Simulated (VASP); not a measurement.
A 63-atom supercell of Si (diamond) holds B on the Si site with a neighbouring Si vacancy in charge state +1. It is relaxed twice with PBE, once without spin polarisation (0 μB) and once with the total moment held at 2 μB, and each geometry then gets a single-point HSE06 run. All values below come from HSE06 screened hybrid, VASP's PBE PAW potentials (set 64) (plane waves; VASP 6.6.1). Numerical set-up: PREC = Normal, LREAL = Auto, ISYM = 0, NELECT = 250.0, EDIFF = 1E-5, 400 eV cut-off, 1×1×1 Γ-centred mesh, Gaussian smearing of 0.050 eV, potentials Si B.

The cell is charged, with a uniform compensating background. The supercell is sampled at Γ alone, which is coarse: total energies, pressure and levels can be off, energies of defects by several tenths of an eV.

Problem. Which spin state lies lower, and by how much?

Solution. The state with 0 μB lies lower, by 0.88 eV.

The cell is a supercell with a defect, built from Si (diamond). The cell's shape and the atomic positions come from PBE, and the atoms were not relaxed further in HSE06.
